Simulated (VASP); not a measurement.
Level of theory: AM05 GGA, VASP's PBE PAW potentials (set 64) (plane waves; VASP).

The input files of a VASP run:

**KPOINTS**
```
Automatic
0
Gamma
  6 6 3
0 0 0
```

INCAR:
```
GGA = AM   ! AM05
LMAXMIX = 4   ! l cut-off of mixed one-centre charges
LASPH = .True.   ! aspherical one-centre terms
LCHARG = .False.
ENCUT = 520   ! plane-wave cut-off (eV)
IBRION = 2   ! conjugate gradients
EDIFF = 1E-6   ! SCF stop (eV)
LWAVE = .False.
LREAL = .False.
EDIFFG = -0.02   ! ionic stop
NSW = 60   ! most ionic steps
SYSTEM = ZrSe2
ISIF = 3   ! ions, shape and volume
ALGO = Normal   ! blocked Davidson
SIGMA = 0.05
ISMEAR = 0   ! Gaussian
NELM = 100   ! most electronic steps
PREC = Accurate
```

### POSCAR
```
ZrSe2
1
    1.8784780743    -3.2536196907     0.0000000000
    1.8784780743     3.2536196907    -0.0000000000
    0.0000000000    -0.0000000000     6.4858956025
Zr Se
1 2
Direct
  0.0000000000   0.0000000000   0.0000000000
  0.3333330000   0.6666670000   0.2418039016
  0.6666670000   0.3333330000   0.7581960984
```

POTCAR, in this order: Zr_sv Se (PBE.64 set). Program: vasp_std.

Without a dispersion term in the relaxation, distances and binding between the weakly bound layers, chains or molecules are unreliable, and so is what depends on them.

### Question
What does the run give for the energy per atom (σ→0), volume per atom?

### Answer

```yaml
energy per atom (σ→0): -643.6 kJ/mol-atom
volume_per_atom: 26.44 Å³/atom
```

### OSZICAR
```
...
       N       E                     dE             d eps       ncg     rms          rms(c)
DAV:   1    -0.200108170530E+02   -0.10347E-02   -0.48680E-02   544   0.183E+00    0.229E-01
DAV:   2    -0.200101032528E+02    0.71380E-03   -0.26294E-03   704   0.347E-01    0.982E-02
DAV:   3    -0.200099121014E+02    0.19115E-03   -0.48546E-04   696   0.176E-01    0.325E-02
DAV:   4    -0.200099036862E+02    0.84152E-05   -0.59127E-05   888   0.494E-02    0.229E-02
DAV:   5    -0.200099060664E+02   -0.23802E-05   -0.82085E-06   776   0.194E-02    0.597E-03
DAV:   6    -0.200099068347E+02   -0.76829E-06   -0.21724E-06   512   0.106E-02
   4 F= -.20009907E+02 E0= -.20009907E+02  d E =-.124867E-03
```

The compound is ZrSe2 in the 1T layered structure. This run relaxes it. Symmetry was kept, so distortions that lower it aren't found. The start is the result of an earlier pass.
